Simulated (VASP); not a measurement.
Output of a VASP run:

File OSZICAR:
```
...
DAV:   6    -0.412854575911E+02    0.29017E-05   -0.23037E-05  2156   0.525E-02
   2 F= -.41285458E+02 E0= -.41287183E+02  d E =-.237815E-01
       N       E                     dE             d eps       ncg     rms          rms(c)
DAV:   1    -0.412752249903E+02    0.10236E-01   -0.80527E+01  3360   0.246E+01    0.525E-01
DAV:   2    -0.413239361735E+02   -0.48711E-01   -0.50228E-01  3612   0.306E+00    0.459E-01
DAV:   3    -0.413237649398E+02    0.17123E-03   -0.94966E-03  3637   0.455E-01    0.274E-01
DAV:   4    -0.413230502289E+02    0.71471E-03   -0.19069E-03  3496   0.329E-01    0.173E-01
DAV:   5    -0.413230126849E+02    0.37544E-04   -0.11820E-03  3615   0.340E-01    0.424E-02
DAV:   6    -0.413229762082E+02    0.36477E-04   -0.21402E-04  3522   0.167E-01    0.374E-02
DAV:   7    -0.413229610025E+02    0.15206E-04   -0.80249E-05  3498   0.400E-02    0.908E-03
DAV:   8    -0.413229649304E+02   -0.39279E-05   -0.52524E-06  2173   0.218E-02
   3 F= -.41322965E+02 E0= -.41324815E+02  d E =-.612888E-01
       N       E                     dE             d eps       ncg     rms          rms(c)
DAV:   1    -0.413221881753E+02    0.77283E-03   -0.28798E+00  3364   0.465E+00    0.968E-02
DAV:   2    -0.413238911510E+02   -0.17030E-02   -0.17496E-02  3636   0.573E-01    0.906E-02
DAV:   3    -0.413238815852E+02    0.95658E-05   -0.31995E-04  3628   0.790E-02    0.577E-02
DAV:   4    -0.413238564441E+02    0.25141E-04   -0.82341E-05  3485   0.595E-02    0.334E-02
DAV:   5    -0.413238605046E+02   -0.40605E-05   -0.39169E-05  2797   0.610E-02
   4 F= -.41323861E+02 E0= -.41325673E+02  d E =-.621844E-01
       N       E                     dE             d eps       ncg     rms          rms(c)
DAV:   1    -0.413270271762E+02   -0.31707E-02   -0.47958E+00  3360   0.617E+00    0.838E-02
DAV:   2    -0.413296996284E+02   -0.26725E-02   -0.27052E-02  3555   0.728E-01    0.718E-02
DAV:   3    -0.413296674495E+02    0.32179E-04   -0.41599E-04  3662   0.830E-02    0.539E-02
DAV:   4    -0.413296115444E+02    0.55905E-04   -0.96330E-05  3477   0.381E-02    0.228E-02
DAV:   5    -0.413296091014E+02    0.24430E-05   -0.49583E-05  3405   0.461E-02
   5 F= -.41329609E+02 E0= -.41331351E+02  d E =-.574860E-02
       N       E                     dE             d eps       ncg     rms          rms(c)
DAV:   1    -0.413266008695E+02    0.30107E-02   -0.11934E+01  3360   0.974E+00    0.133E-01
DAV:   2    -0.413332685095E+02   -0.66676E-02   -0.67535E-02  3571   0.115E+00    0.113E-01
DAV:   3    -0.413331924826E+02    0.76027E-04   -0.10350E-03  3645   0.128E-01    0.839E-02
DAV:   4    -0.413330505071E+02    0.14198E-03   -0.24104E-04  3551   0.520E-02    0.358E-02
DAV:   5    -0.413330459412E+02    0.45659E-05   -0.11128E-04  3532   0.467E-02    0.141E-02
DAV:   6    -0.413330457683E+02    0.17285E-06   -0.65726E-06  2054   0.268E-02
   6 F= -.41333046E+02 E0= -.41334675E+02  d E =-.918526E-02
       N       E                     dE             d eps       ncg     rms          rms(c)
DAV:   1    -0.413333378258E+02   -0.29188E-03   -0.10542E+00  3361   0.288E+00    0.368E-02
DAV:   2    -0.413339385432E+02   -0.60072E-03   -0.61168E-03  3604   0.340E-01    0.296E-02
DAV:   3    -0.413339349331E+02    0.36101E-05   -0.88643E-05  3694   0.344E-02    0.225E-02
DAV:   4    -0.413339263471E+02    0.85860E-05   -0.16936E-05  2016   0.145E-02
   7 F= -.41333926E+02 E0= -.41335547E+02  d E =-.880579E-03
```

OUTCAR:
```
------------------------ aborting loop because EDIFF is reached ----------------------------------------
  FORCE on cell =-STRESS in cart. coord.  units (eV):
  Direction    XX          YY          ZZ          XY          YZ          ZX
  --------------------------------------------------------------------------------------
  Total       -2.9495540     -3.0783570     -1.0921937      0.0720038      0.0463019      0.1035340
  in kB       -8.1773286     -8.5344215     -3.0279923      0.1996229      0.1283672      0.2870372
  external PRESSURE =      -6.5799142 kB  Pullay stress =       0.0000000 kB
  volume of cell :      577.90
      direct lattice vectors                 reciprocal lattice vectors
     5.079596522  0.000000000  0.000000000     0.196866030 -0.176082334  0.000000000
     3.386397343  3.786107246  0.000000000     0.000000000  0.264123527  0.000000000
     0.000000000  0.000000000 30.049230372     0.000000000  0.000000000  0.033278723
 POSITION                                       TOTAL-FORCE (eV/Angst)
 -----------------------------------------------------------------------------------
      6.33135      2.83146      8.18352        -0.020936     -0.009363      0.006093
      0.42091      0.18824      8.97437         0.012527      0.005602     -0.000719
      2.98569      1.33524      9.85570        -0.002984     -0.001334      0.010705
      5.49217      2.45617     10.85262         0.002554      0.001142      0.012962
      8.03714      3.59432     11.77555        -0.000452     -0.000202     -0.000677
      2.12437      0.95005     12.68793         0.003725      0.001666      0.005791
      4.66543      2.08644     13.62143        -0.001908     -0.000853      0.012498
      7.20149      3.22060     14.55840        -0.002799     -0.001252     -0.000833
      1.26451      0.56550     15.49083         0.002799      0.001252      0.000833
      3.80057      1.69967     16.42780         0.001908      0.000853     -0.012498
      6.34162      2.83606     17.36130        -0.003725     -0.001666     -0.005791
      0.42885      0.19179     18.27368         0.000452      0.000202      0.000677
      2.97383      1.32994     19.19661        -0.002554     -0.001142     -0.012962
      5.48030      2.45087     20.19353         0.002984      0.001334     -0.010705
      8.04508      3.59787     21.07486        -0.012527     -0.005602      0.000719
      2.13465      0.95464     21.86571         0.020936      0.009363     -0.006093
 -----------------------------------------------------------------------------------
    total drift:                                0.000000      0.000000     -0.000000
  FREE ENERGIE OF THE ION-ELECTRON SYSTEM (eV)
  ---------------------------------------------------
  free  energy   TOTEN  =       -41.3339263471 eV

  energy  without entropy=      -41.3387893757  energy(sigma->0) =      -41.33554736

 reached required accuracy - stopping structural energy minimisation
```
(Selected blocks of OUTCAR.)

**POSCAR**
```
Ag(210) slab
1
    5.0795965220     0.0000000000     0.0000000000
    3.3863973433     3.7861072457    -0.0000000000
   -0.0000000000    -0.0000000000    30.0492303724
Ag
16
Direct
  0.7500000000   0.7500000000   0.2685290000
  0.0500000000   0.0500000000   0.2993920000
  0.3500000000   0.3500000000   0.3302550000
  0.6500000000   0.6500000000   0.3611170000
  0.9500000000   0.9500000000   0.3919800000
  0.2500000000   0.2500000000   0.4228430000
  0.5500000000   0.5500000000   0.4537060000
  0.8500000000   0.8500000000   0.4845690000
  0.1500000000   0.1500000000   0.5154310000
  0.4500000000   0.4500000000   0.5462940000
  0.7500000000   0.7500000000   0.5771570000
  0.0500000000   0.0500000000   0.6080200000
  0.3500000000   0.3500000000   0.6388830000
  0.6500000000   0.6500000000   0.6697450000
  0.9500000000   0.9500000000   0.7006080000
  0.2500000000   0.2500000000   0.7314710000
```

### Question
Write an INCAR and KPOINTS that could have produced this output.

### Answer
This is not unique; one that fits is the input of the run itself, PBE GGA, plane waves, VASP's PBE PAW potentials (set 64).

**KPOINTS**
```
Automatic
0
G
 7 7 1
0 0 0
```

INCAR:
```
SYSTEM = Ag(210) slab
PREC = Normal; ENCUT = 400; LREAL = F
LASPH = T
EDIFF = 1E-5; NELM = 100; NELMIN = 4
ALGO = Normal; LMAXMIX = 4
ISMEAR = 1; SIGMA = 0.1
GGA = PE
IBRION = 2; NSW = 50; ISIF = 2
EDIFFG = -0.03
LWAVE = T; LCHARG = F
DIPOL = 0.5 0.5 0.5
LDIPOL = T; IDIPOL = 3
```

POTCAR, in this order: Ag (PBE.64 set). Program: vasp_std.

The cell is a thin slab with vacuum, built from Ag (fcc): (210) face.
